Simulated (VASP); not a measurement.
# A slab model of bismuthene 3 layers, AB, part 3 of 3

Wanted: how bismuthene 3 layers, AB relaxes, and what it costs to take an electron out.

VASP 6.6.1; PBE; plane waves and PAW (Bi).

So far. Step 2 (Relaxing the slab): The run ended after 21 ionic steps, 0.402 eV below its first step, once forces and stress met EDIFFG = -0.02. Step 3 (Vacuum level and density of states): The vacuum level lies 3.81 eV above the Fermi level at the upper face; both faces agree, as the slab has next to no dipole.

## 4. The slab in a field, field -0.1

A field across the slab, with the atoms held, gives the electronic response: the dipole changes linearly with the field, and the energy has a linear term from the slab's own dipole and a quadratic one from its polarisability.

Input file INCAR:

```
SYSTEM = Bi
PREC = Normal
ENCUT = 300
EDIFF = 1E-06
NELM = 120
ISMEAR = -1
SIGMA = 0.05
LREAL = .FALSE.
ALGO = Fast
GGA = PE
NBANDS = 21
LORBIT = 11
LWAVE = .FALSE.
LCHARG = .FALSE.
KPAR = 2
IDIPOL = 3
LDIPOL = .TRUE.
DIPOL = 0.5 0.5 0.5
EFIELD = -0.1
LVHAR = .TRUE.
```

Input file POSCAR:

```
Bi
1.0
    4.4375250886      0.0000000000      0.0000000000
   -2.2187625443      3.8430094566      0.0000000000
    0.0000000000      0.0000000000     29.2200000000
Bi
6
Direct
    0.6666666667      0.3333333333      0.3114180764
    0.3333333333      0.6666666667      0.3692486924
    0.0000000000      0.0000000000      0.4585147985
    0.6666666667      0.3333333333      0.5163225374
    0.6666666667      0.3333333333      0.6433459438
    0.3333333333      0.6666666667      0.7011499515
```

Input file KPOINTS:

```
Automatic mesh
0
Gamma
12 12 1
0 0 0
```

Potentials, in the order of the species: Bi (PBE family, release 64).

Launch:

```sh
> mpirun -np 2 vasp_std
```

The log of the run:

```text
[... set-up lines as in an earlier step ...]
 entering main loop
       N       E                     dE             d eps       ncg     rms          rms(c)
DAV:   1     0.151725772863E+03    0.15173E+03   -0.66449E+03   798   0.650E+02
DAV:   2    -0.302228046809E+01   -0.15475E+03   -0.15042E+03  1269   0.133E+02
DAV:   3    -0.216711856430E+02   -0.18649E+02   -0.18380E+02   969   0.539E+01
DAV:   4    -0.230263047665E+02   -0.13551E+01   -0.13515E+01  1333   0.142E+01
DAV:   5    -0.230464816455E+02   -0.20177E-01   -0.20160E-01  1235   0.239E+00    0.451E+00
RMM:   6    -0.232716318401E+02   -0.22515E+00   -0.95126E-01   994   0.225E+00    0.308E+00
RMM:   7    -0.230854679707E+02    0.18616E+00   -0.60430E-01   924   0.209E+00    0.230E+00
RMM:   8    -0.227752194105E+02    0.31025E+00   -0.13717E-01   910   0.153E+00    0.371E-01
RMM:   9    -0.227771465518E+02   -0.19271E-02   -0.31242E-02  1116   0.701E-01    0.338E-01
RMM:  10    -0.227778734184E+02   -0.72687E-03   -0.40589E-03  1072   0.268E-01    0.167E-01
RMM:  11    -0.227774336002E+02    0.43982E-03   -0.27457E-03   993   0.242E-01    0.512E-02
RMM:  12    -0.227775127928E+02   -0.79193E-04   -0.10399E-03  1240   0.115E-01    0.266E-02
RMM:  13    -0.227775834242E+02   -0.70631E-04   -0.23389E-04  1008   0.558E-02    0.113E-02
RMM:  14    -0.227776429265E+02   -0.59502E-04   -0.10319E-04  1034   0.318E-02    0.724E-03
RMM:  15    -0.227776943628E+02   -0.51436E-04   -0.30513E-05  1056   0.160E-02    0.555E-03
RMM:  16    -0.227778035715E+02   -0.10921E-03   -0.19931E-05   933   0.158E-02    0.474E-03
RMM:  17    -0.227778256178E+02   -0.22046E-04   -0.62400E-06   818   0.757E-03    0.233E-03
RMM:  18    -0.227778467188E+02   -0.21101E-04   -0.46929E-06   805   0.595E-03    0.981E-04
RMM:  19    -0.227778533738E+02   -0.66551E-05   -0.10742E-06   698   0.331E-03    0.115E-03
RMM:  20    -0.227778607203E+02   -0.73465E-05   -0.67722E-07   614   0.252E-03    0.617E-04
RMM:  21    -0.227778652825E+02   -0.45622E-05   -0.33052E-07   505   0.188E-03    0.402E-04
RMM:  22    -0.227778697288E+02   -0.44463E-05   -0.13661E-07   415   0.154E-03    0.403E-04
RMM:  23    -0.227778711156E+02   -0.13868E-05   -0.36816E-08   329   0.130E-03    0.143E-04
RMM:  24    -0.227778722914E+02   -0.11758E-05   -0.88183E-08   357   0.137E-03    0.107E-04
RMM:  25    -0.227778724154E+02   -0.12404E-06   -0.67830E-09   273   0.120E-03
   1 F= -.22777872E+02 E0= -.22773455E+02  d E =-.883523E-02
```

Elapsed: 49 s, on 2 MPI ranks of AMD EPYC 7R43, shared host; peak memory 0.42 GiB; 96 s of CPU time.

OUTCAR, selected parts (step 4):

```text
The static configuration has the point symmetry C_3v.

 Found     19 irreducible k-points:

   NELECT =      30.0000    total number of electrons

 dipolmoment           0.000000      0.000000     -0.135674 electrons x Angstroem

 E-fermi :   0.1372

 k-point     1 :       0.0000    0.0000    0.0000
  band No.  band energies     occupation
    ...
     12      -0.5170      2.00000
     13      -0.4162      1.99997
     14      -0.4162      1.99997
     15      -0.3258      1.99981
     16      -0.1921      1.99725
     17       0.9595      0.00000
     18       1.5963      0.00000
     19       1.5963      0.00000
     20       1.7064      0.00000
     21       2.3607      0.00000

 k-point     2 :       0.0833   -0.0000    0.0000
  band No.  band energies     occupation
    ...
     11      -0.9158      2.00000
     12      -0.6405      2.00000
     13      -0.5555      2.00000
     14      -0.5149      2.00000
     15       0.1060      1.30160
     16       0.4626      0.00297
     17       0.9543      0.00000
     18       1.3837      0.00000
     19       1.7097      0.00000
     20       1.8627      0.00000
    ...

  Total        0.0787784      0.0787784      0.1790388      0.0000000      0.0000000      0.0000000
  in kB        0.2532942      0.2532942      0.5756591      0.0000000      0.0000000      0.0000000
  external PRESSURE =       0.3607491 kB  Pullay stress =       0.0000000 kB

 POSITION                                       TOTAL-FORCE (eV/Angst)
 -----------------------------------------------------------------------------------
      2.21876      1.28100      9.09964         0.000000      0.000000      0.007933
     -0.00000      2.56201     10.78945        -0.000000      0.000000     -0.022599
      0.00000      0.00000     13.39780        -0.000000     -0.000000     -0.003042
      2.21876      1.28100     15.08694         0.000000     -0.000000     -0.010417
      2.21876      1.28100     18.79857         0.000000     -0.000000      0.010727
     -0.00000      2.56201     20.48760        -0.000000     -0.000000      0.017398
 -----------------------------------------------------------------------------------
    total drift:                                0.000000     -0.000000      0.000076

  FREE ENERGIE OF THE ION-ELECTRON SYSTEM (eV)
  ---------------------------------------------------
  free  energy   TOTEN  =       -22.7778724154 eV

  energy  without entropy=      -22.7690371822  energy(sigma->0) =      -22.77345480

 vacuum level on the upper side and lower side of the slab         4.641         3.251

 total charge
# of ion       s       p       d       tot
------------------------------------------
    1        1.735   1.921   0.049   3.705
    2        1.741   1.909   0.068   3.718
    3        1.741   1.913   0.067   3.721
    4        1.744   1.909   0.053   3.705
    5        1.741   1.912   0.054   3.707
    6        1.736   1.913   0.050   3.699
--------------------------------------------------
tot         10.438  11.477   0.341  22.255

[... 8 parts as in an earlier step ...]

[... 5 further parts left out ...]
```

Numbers from this step:

```yaml
electronic_cycles: 25
free_energy_toten: -22.78 eV
fermi_energy: 0.1372 eV
dipole_moment: 0, 0, -0.1357 e·Å
```

The planar average of the electrostatic potential oscillates, so the rows of the table below give means over windows of 1 Å about each position, cut where the curve ends. Its maxima inside the range that stand out by 2 % of the span (Å: eV): 6.4: 3.66, 10.0: -5.85, 12.1: 1.52, 14.3: -5.87, 16.9: 3.18, 19.6: -5.85, 28.8: 4.50. Its minima: 0.5: 3.11, 9.2: -8.75, 10.8: -8.72, 13.4: -8.76, 15.1: -8.75, 18.9: -8.69, 20.4: -8.72.

Zero at the Fermi level. The planar average of the electrostatic potential by height; means over each step:

| height (Å) | planar average of the electrostatic potential (eV) |
| --- | --- |
| 0 | 3.35 |
| 1 | 3.17 |
| 2 | 3.27 |
| 3 | 3.37 |
| 4 | 3.47 |
| 5 | 3.57 |
| 6 | 3.64 |
| 7 | 3.51 |
| 8 | 0.659 |
| 9 | -7.53 |
| 10 | -6.57 |
| 11 | -7.09 |
| 12 | 0.149 |
| 13 | -5.89 |
| 14 | -6.88 |
| 15 | -7.85 |
| 16 | -0.946 |
| 17 | 2.99 |
| 18 | -2.00 |
| 19 | -7.74 |
| 20 | -7.13 |
| 21 | -4.75 |
| 22 | 2.82 |
| 23 | 3.85 |
| 24 | 4.02 |
| 25 | 4.13 |
| 26 | 4.23 |
| 27 | 4.33 |
| 28 | 4.43 |
| 29 | 4.41 |

VASP counts the dipole in electrons times Å, so a positive number points the physical dipole along −c. A positive EFIELD is likewise a physical field along −c.

Energy at zero smearing: -22.77345 eV.

## 5. The slab in a field, field 0.1

INCAR: that of step 4 with these lines changed.

```diff
@@ -18,3 +18,3 @@
 DIPOL = 0.5 0.5 0.5
-EFIELD = -0.1
+EFIELD = 0.1
 LVHAR = .TRUE.
```

POSCAR is that of step 4.

KPOINTS is that of step 4.

Launch:

```sh
> mpirun -np 2 vasp_std
```

The log of the run:

```text
[... set-up lines as in an earlier step ...]
 entering main loop
       N       E                     dE             d eps       ncg     rms          rms(c)
DAV:   1     0.151541443870E+03    0.15154E+03   -0.66473E+03   798   0.650E+02
DAV:   2    -0.364697956807E+01   -0.15519E+03   -0.15127E+03  1294   0.133E+02
DAV:   3    -0.217292848993E+02   -0.18082E+02   -0.17845E+02   948   0.535E+01
DAV:   4    -0.230060640841E+02   -0.12768E+01   -0.12722E+01  1320   0.139E+01
DAV:   5    -0.230269030346E+02   -0.20839E-01   -0.20832E-01  1230   0.243E+00    0.451E+00
RMM:   6    -0.232267408826E+02   -0.19984E+00   -0.88960E-01  1022   0.217E+00    0.309E+00
RMM:   7    -0.230332524221E+02    0.19349E+00   -0.68839E-01   914   0.211E+00    0.219E+00
RMM:   8    -0.227774571669E+02    0.25580E+00   -0.15622E-01   935   0.160E+00    0.367E-01
RMM:   9    -0.227777067350E+02   -0.24957E-03   -0.33405E-02  1139   0.703E-01    0.333E-01
RMM:  10    -0.227772182940E+02    0.48844E-03   -0.49029E-03  1033   0.287E-01    0.178E-01
RMM:  11    -0.227770822908E+02    0.13600E-03   -0.27429E-03  1034   0.218E-01    0.601E-02
RMM:  12    -0.227770021650E+02    0.80126E-04   -0.10205E-03  1057   0.137E-01    0.283E-02
RMM:  13    -0.227770370009E+02   -0.34836E-04   -0.32294E-04  1108   0.691E-02    0.205E-02
RMM:  14    -0.227771474489E+02   -0.11045E-03   -0.24134E-04  1016   0.482E-02    0.131E-02
RMM:  15    -0.227771973505E+02   -0.49902E-04   -0.51007E-05  1096   0.242E-02    0.578E-03
RMM:  16    -0.227772855582E+02   -0.88208E-04   -0.19057E-05   953   0.159E-02    0.323E-03
RMM:  17    -0.227773051721E+02   -0.19614E-04   -0.89276E-06   889   0.896E-03    0.169E-03
RMM:  18    -0.227773294953E+02   -0.24323E-04   -0.52911E-06   784   0.642E-03    0.142E-03
RMM:  19    -0.227773359961E+02   -0.65009E-05   -0.17396E-06   741   0.396E-03    0.602E-04
RMM:  20    -0.227773449497E+02   -0.89536E-05   -0.11439E-06   688   0.302E-03    0.801E-04
RMM:  21    -0.227773480670E+02   -0.31173E-05   -0.36136E-07   568   0.209E-03    0.327E-04
RMM:  22    -0.227773517149E+02   -0.36479E-05   -0.99966E-08   415   0.151E-03    0.354E-04
RMM:  23    -0.227773537274E+02   -0.20125E-05   -0.94286E-08   389   0.144E-03    0.102E-04
RMM:  24    -0.227773542874E+02   -0.56006E-06   -0.40181E-08   338   0.134E-03
   1 F= -.22777354E+02 E0= -.22773059E+02  d E =-.859123E-02
```

The job ended after 47 s (2 MPI ranks; peak memory 0.41 GiB; 93 s of CPU time).

OUTCAR, selected parts (step 5):

```text
   NELECT =      30.0000    total number of electrons

 dipolmoment           0.000000      0.000000      0.130496 electrons x Angstroem

 E-fermi :   0.1248

 k-point     1 :       0.0000    0.0000    0.0000
  band No.  band energies     occupation
    ...
     12      -0.5516      2.00000
     13      -0.4287      1.99997
     14      -0.4287      1.99997
     15      -0.3358      1.99980
     16      -0.2227      1.99809
     17       0.9288      0.00000
     18       1.5979      0.00000
     19       1.6486      0.00000
     20       1.9554      0.00000
     21       2.0498      0.00000

  Total        0.0742621      0.0742621      0.1968458      0.0000000      0.0000000      0.0000000
  in kB        0.2387731      0.2387731      0.6329135      0.0000000      0.0000000      0.0000000
  external PRESSURE =       0.3701532 kB  Pullay stress =       0.0000000 kB

 POSITION                                       TOTAL-FORCE (eV/Angst)
 -----------------------------------------------------------------------------------
      2.21876      1.28100      9.09964         0.000000      0.000000     -0.000764
     -0.00000      2.56201     10.78945        -0.000000      0.000000     -0.014781
      0.00000      0.00000     13.39780        -0.000000      0.000000      0.000404
      2.21876      1.28100     15.08694        -0.000000      0.000000     -0.015952
      2.21876      1.28100     18.79857        -0.000000      0.000000      0.016977
     -0.00000      2.56201     20.48760         0.000000     -0.000000      0.014116
 -----------------------------------------------------------------------------------
    total drift:                                0.000000      0.000000     -0.000188

  FREE ENERGIE OF THE ION-ELECTRON SYSTEM (eV)
  ---------------------------------------------------
  free  energy   TOTEN  =       -22.7773542874 eV

  energy  without entropy=      -22.7687630604  energy(sigma->0) =      -22.77305867

 vacuum level on the upper side and lower side of the slab         3.240         4.685

[... 8 parts as in an earlier step ...]

[... 9 further parts left out ...]
```

Numbers from this step:

```
electronic cycles : 24
Fermi energy      : 0.1248 eV
dipole moment     : 0, 0, 0.1305 e·Å
```

The planar average of the electrostatic potential oscillates, so the rows of the table below give means over windows of 1 Å about each position, cut where the curve ends. Its maxima inside the range that stand out by 2 % of the span (Å: eV): 0.5: 4.56, 10.0: -5.83, 12.1: 1.53, 14.3: -5.87, 16.9: 3.16, 19.6: -5.89, 23.3: 3.62. Its minima: 9.2: -8.74, 10.8: -8.70, 13.4: -8.75, 15.1: -8.74, 18.9: -8.74, 20.4: -8.76, 28.8: 3.12.

Zero at the Fermi level. Table of planar average of the electrostatic potential by height; means over each step:

| height (Å) | planar average of the electrostatic potential (eV) |
| --- | --- |
| 0 | 4.32 |
| 1 | 4.51 |
| 2 | 4.41 |
| 3 | 4.31 |
| 4 | 4.21 |
| 5 | 4.10 |
| 6 | 3.99 |
| 7 | 3.67 |
| 8 | 0.711 |
| 9 | -7.51 |
| 10 | -6.56 |
| 11 | -7.07 |
| 12 | 0.167 |
| 13 | -5.88 |
| 14 | -6.87 |
| 15 | -7.84 |
| 16 | -0.941 |
| 17 | 2.97 |
| 18 | -2.04 |
| 19 | -7.78 |
| 20 | -7.16 |
| 21 | -4.80 |
| 22 | 2.71 |
| 23 | 3.59 |
| 24 | 3.58 |
| 25 | 3.49 |
| 26 | 3.39 |
| 27 | 3.29 |
| 28 | 3.19 |
| 29 | 3.21 |

Energy at zero smearing: -22.77306 eV.

## 6. Putting the energies together

This step: slab, PBE; plane waves and PAW (VASP 6.6.1).

Derived from the runs above.

Numbers from this step:

| Property | Result |
| --- | --- |
| polarisability per area of the slab or monolayer | 1.124 Å |

VASP counts both for electrons: a positive EFIELD is a field along -c, and a positive dipole, in electrons times A, points along -c. Field, by row:

| EFIELD (eV/Å) | dipole along z (e Å) | energy change (eV) |
| --- | --- | --- |
| -0.1 | -0.1357 | -0.006847 |
| 0 | -0.002603 | 0 |
| 0.1 | 0.1305 | -0.006451 |

The polarisability is the slope of the dipole against the field, as a volume for each unit of area.

## 7. What came out

| Property | Result |
| --- | --- |
| work function of the slab | 3.81 eV |
| polarisability per area of the slab or monolayer | 1.12 Å |

In words: The work function is 3.81 eV at the upper face and 3.83 eV at the lower. The crystal is layered and no dispersion term is used, so the spacing and binding between its layers, and what hangs on them, are unreliable. The atom that ends on top (Bi) moved outwards by 0.27 Å, counted from the mean of all atoms. Spin-orbit coupling is left out, which matters for the heavy elements here.

[Lines on the potential files, build, host, timing and source positions are cut from VASP's logs without a mark.]

[Logs are printed without paths, hosts, clocks, repeated set-up lines and the standing remarks that a program may print on its own settings, such as how far it seeks lower states.]

[Hosts, paths, dates, database ids (printed as entryN), source tags and the programs' standing remarks are cut or masked in the printed files.]

[In band tables of VASP the shares of atoms and orbitals are scaled to a sum of 1 inside the atoms' spheres.]

[Runs that stopped without an error message from VASP are left out.]
